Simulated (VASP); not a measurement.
# LaSb (distorted rocksalt), PBE single-point calculation: the unnamed code's output and VASP's

```
La Sb
1.0
    -0.00550    3.10670    3.28810
     3.32590   -0.00440    3.28700
     3.35210    3.13180   -0.03060
La Sb
1 1
Direct
  0.00410 0.99520 0.01480
  0.51260 0.50030 0.50110
```

The unnamed code printed

```
SCF 1 converged in 6 iterations: F = -12737.046546 eV  dr2 = 4.28e-8
  greatest PAW one-centre occupation: 0.995 electrons in one spin orbital (limit 2), on the Sb atom at site 1 (counted from 0), in its partial waves of l = 2
SCF converged after 6 iterations
Free energy (F): -12737.046546 eV
Harris-Foulkes:  -12737.046546 eV  (|F-HF|=5.99e-9)
Internal energy: -12737.046017 eV  (E = F + TS)
E sigma→0 (E₀):  -12737.046282 eV
Entropy (-TS):   -0.000529 eV (-0.264 meV/atom)
Fermi energy:    9.570243 eV
--- Per-component energies (eV) ---
  E_band       = -215.706091
  E_kinetic    = 399.529982
  E_local      = -2079.352118  (includes V_loc(G=0)·N_el)
  E_nonlocal   = 459.080873
  E_hartree    = 905.237761
  E_xc         = -277.982042
  E_vxc        = -244.142879  (∫ρ·V_xc dr)
  E_paw        = -9993.603616  (= ΣΔE_a)
  E_vpaw       = -561.292048  (= ΣTr[D̂ρ^β])
  E_aug_tail   = -0.000002  (compensation charges beyond the density's cutoff)
  E_ewald      = -2149.956856
  E_smearing   = -0.000529  (= −TS)
  E_closure    = -0.000000  (closes the sum)
  Σ components = -12737.046546   (vs F -12737.046546, Δ=0.00e0)
--- Forces (eV/Å), atoms counted from 1 ---
  atom   1  La    -0.05180056    -0.11080070     0.10107214
  atom   2  Sb     0.05183454     0.11082618    -0.10115140
  max |Σ_I F_I| component: 7.93e-5 eV/Å
--- Stress (GPa, compression-positive) ---
       -1.690416      -0.132581       0.192436
       -0.132581       7.347321       0.189916
        0.192436       0.189916      -0.510525
  P = ⅓ Tr σ = 1.7155 GPa (17.155 kbar)
--- Band table (eV; the first three rows and the last of 112) ---
  k-point 0: bands = ["-22.9765", "-18.1010", "-18.0994", "-18.0764", "-18.0717", "-18.0693", "-6.6189", "-6.5928", "-6.5902", "0.6207", "9.6536", "9.6988", "9.8592", "10.6722", "10.7604", "11.1339", "11.3503"]
  k-point 1: bands = ["-22.9722", "-18.1020", "-18.0997", "-18.0762", "-18.0713", "-18.0690", "-6.6952", "-6.5996", "-6.5953", "0.9046", "8.5098", "8.9912", "9.1184", "10.8762", "11.0606", "11.2511", "11.6184"]
  k-point 2: bands = ["-22.9634", "-18.1041", "-18.1001", "-18.0760", "-18.0707", "-18.0682", "-6.8574", "-6.6078", "-6.5911", "1.5429", "7.0092", "8.2201", "8.2724", "11.1280", "11.4738", "11.5185", "11.7139"]
  k-point 111: bands = ["-22.9578", "-18.1052", "-18.1004", "-18.0756", "-18.0704", "-18.0676", "-6.9370", "-6.6176", "-6.5933", "1.9456", "6.3507", "7.8540", "7.9228", "11.3570", "11.5648", "11.5818", "11.7386"]
```

The two codes use different PAW datasets and cutoffs. VASP's cell holds 16 valence electrons and the unnamed code's 26. The unnamed code's stress includes a Pulay correction; VASP's doesn't.

**Question.** What does VASP give for the same cell and level of theory?

**Answer.** gap between bands v and c on the k mesh -0.50 eV (bands overlap: a metal); least direct gap on the k mesh 0.17 eV; pressure 1.6 GPa; largest force 0.16 eV/Å.

From OUTCAR

```
k-points           NKPTS =    112   k-points in BZ     NKDIM =    112   number of bands    NBANDS=     15

   NELECT =      16.0000    total number of electrons

   dimension x,y,z NGX =    36 NGY =   36 NGZ =   36
   dimension x,y,z NGXF=    72 NGYF=   72 NGZF=   72

  energy-cutoff  :      520.00
  volume of cell :       68.90
      direct lattice vectors                 reciprocal lattice vectors
    -0.005500000  3.106700000  3.288100000    -0.149404028  0.161392721  0.151388192
     3.325900000 -0.004400000  3.287000000     0.150835714 -0.159966711  0.151393868
     3.352100000  3.131800000 -0.030600000     0.148418536  0.158981219 -0.149962182

 k-points in reciprocal lattice and weights: KPOINTS created by Atomic Simulation Env
   0.00000000  0.00000000  0.00000000       0.005
   0.16666667 -0.00000000  0.00000000       0.009
   0.33333333 -0.00000000  0.00000000       0.009
   0.50000000  0.00000000  0.00000000       0.005
  -0.00000000  0.16666667 -0.00000000       0.009
   0.16666667  0.16666667 -0.00000000       0.009
   0.33333333  0.16666667 -0.00000000       0.009
   0.50000000  0.16666667  0.00000000       0.009
   ...

 E-fermi :   6.6471

 k-point     1 :       0.0000    0.0000    0.0000
  band No.  band energies     occupation
      1     -25.9175      2.00000
      2      -9.5600      2.00000
      3      -9.5339      2.00000
      4      -9.5313      2.00000
      5      -2.2868      2.00000
      6       6.7462      0.01401
      7       6.7919      0.00143
      8       6.9529      0.00000
      9       7.7446      0.00000
     10       7.8321      0.00000
     11       8.2063      0.00000
     12       8.4237      0.00000
     13       8.5992      0.00000
     14       8.6030      0.00000
     15       8.9651      0.00000

 k-point     2 :       0.1667   -0.0000    0.0000
  band No.  band energies     occupation
      1     -25.9130      2.00000
      2      -9.6328      2.00000
      3      -9.5481      2.00000
      4      -9.5398      2.00000
      5      -1.9992      2.00000
      6       5.6279      2.00000
      7       6.0670      2.00000
      8       6.1519      2.00000
      9       7.9559      0.00000
     10       8.1341      0.00000
     11       8.2823      0.00000
     12       8.7395      0.00000
     13       8.8098      0.00000
     14       8.8297      0.00000
     15       8.9773      0.00000

 k-point     3 :       0.3333   -0.0000    0.0000
  band No.  band energies     occupation
      1     -25.9040      2.00000
      2      -9.7997      2.00000
      3      -9.5567      2.00000
      4      -9.5451      2.00000
      5      -1.3518      2.00000
      6       4.1055      2.00000
      7       5.2723      2.00000
      8       5.2824      2.00000
      9       8.2262      0.00000
     10       8.5887      0.00000
     11       8.6136      0.00000
     12       8.8512      0.00000
     13       8.8961      0.00000
     14       8.9250      0.00000
     15       8.9844      0.00000

 k-point     4 :       0.5000    0.0000    0.0000
  band No.  band energies     occupation
      1     -25.8995      2.00000
      2      -9.8791      2.00000
      3      -9.5649      2.00000
      4      -9.5433      2.00000
      5      -0.9629      2.00000
      6       3.4232      2.00000
      7       4.9544      2.00000
      8       4.9973      2.00000
      9       8.4732      0.00000
     10       8.6998      0.00000
     11       8.7091      0.00000
     12       8.8721      0.00000
     13       8.9078      0.00000
     14       8.9515      0.00000
     15       8.9875      0.00000

 k-point     5 :      -0.0000    0.1667   -0.0000
  band No.  band energies     occupation
      1     -25.9131      2.00000
      2      -9.6345      2.00000
      3      -9.5464      2.00000
      4      -9.5395      2.00000
      5      -1.9993      2.00000
      6       5.6291      2.00000
      7       6.0254      2.00000
      8       6.1932      2.00000
      9       7.9698      0.00000
     10       8.0829      0.00000
     11       8.3252      0.00000
     12       8.7398      0.00000
     13       8.8019      0.00000
     14       8.8331      0.00000
     15       8.9764      0.00000

 k-point     6 :       0.1667    0.1667   -0.0000
  band No.  band energies     occupation
      1     -25.9118      2.00000
      2      -9.6048      2.00000
      3      -9.5867      2.00000
      4      -9.5501      2.00000
      5      -1.9910      2.00000
      6       5.1308      2.00000
      7       6.4300      1.99996
      8       6.5783      1.93788
      9       7.3100      0.00000
     10       8.3922      0.00000
     11       8.5597      0.00000
     12       8.6455      0.00000
     13       8.7893      0.00000
     14       8.8666      0.00000
     15       9.0386      0.00000

 ...

  Total       -0.7524452      3.1110304     -0.2493598     -0.0570659      0.0812351      0.0830122
  in kB      -17.4968431     72.3417651     -5.7984416     -1.3269722      1.8889844      1.9303085
  external PRESSURE =      16.3488268 kB  Pullay stress =       0.0000000 kB

 POSITION                                       TOTAL-FORCE (eV/Angst)
 -----------------------------------------------------------------------------------
      3.35952      0.05471      3.28425        -0.052227     -0.110697      0.100964
      3.34087      3.15964      3.31463         0.052227      0.110697     -0.100964
 -----------------------------------------------------------------------------------
    total drift:                               -0.000035      0.000100     -0.000055

  FREE ENERGIE OF THE ION-ELECTRON SYSTEM (eV)
  ---------------------------------------------------
  free  energy   TOTEN  =       -11.4917997890 eV

  energy  without entropy=      -11.4911938314  energy(sigma->0) =      -11.49149681
```

Time and hardware: the PBE single point behind this (2 atoms in its input) took 2.5 min on one MPI rank of Intel Xeon Platinum 8488C. Launch command: `mpirun -np 1 vasp_std`. The host was shared with other jobs.
